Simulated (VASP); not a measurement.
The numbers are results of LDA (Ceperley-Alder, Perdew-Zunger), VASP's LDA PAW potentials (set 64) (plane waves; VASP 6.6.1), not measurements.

The input files of a VASP run:

POSCAR:
```
TiN
1.0
  0.0000000000   2.0496502176   2.0496502176
  2.0496502176   0.0000000000   2.0496502176
  2.0496502176   2.0496502176   0.0000000000
Ti N
1 1
Cartesian
  0.0000000000   0.0000000000   0.0000000000
  2.0496502176   2.0496502176   2.0496502176
```

### KPOINTS
```
Automatic mesh
0
Gamma
15 15 15
0 0 0
```

INCAR:
```
# general
SYSTEM   =  TiN
PREC     =  Accurate
ENCUT    =  620
LREAL    =  .FALSE.   # projection in real space or not
LASPH    =  .TRUE.

# electronic loop
EDIFF    =  1E-6   # SCF stop (eV)
NELM     =  100   # most electronic steps
ALGO     =  Normal   # blocked Davidson
LMAXMIX  =  4   # l cut-off of mixed one-centre charges

# smearing
ISMEAR   =  1   # Methfessel-Paxton
SIGMA    =  0.1

# ions
IBRION   =  2
NSW      =  40   # most ionic steps
ISIF     =  3   # ions, shape and volume
EDIFFG   =  -0.02   # ionic stop
PSTRESS  =  300

# output
LWAVE    =  .FALSE.
LCHARG   =  .FALSE.
```

POTCAR, in this order: Ti_sv N (LDA.64 set). Program: vasp_std.

**Question.** What will the output report for the number of irreducible k-points (NKPTS), largest plane-wave count, number of space-group operations, FFT grid (NGX, NGY, NGZ)?

**Answer.** 
```yaml
number of irreducible k-points (NKPTS): 120
largest_plane_wave_count: 620
number_of_space_group_operations: 48
FFT grid (NGX, NGY, NGZ): 24 × 24 × 24
```

The compound is TiN in the rock salt structure. This run relaxes it under an external pressure of 30 GPa. Symmetry was kept, so distortions that lower it aren't found. The electron count is odd and the run is not spin-polarised, which forces a metal.
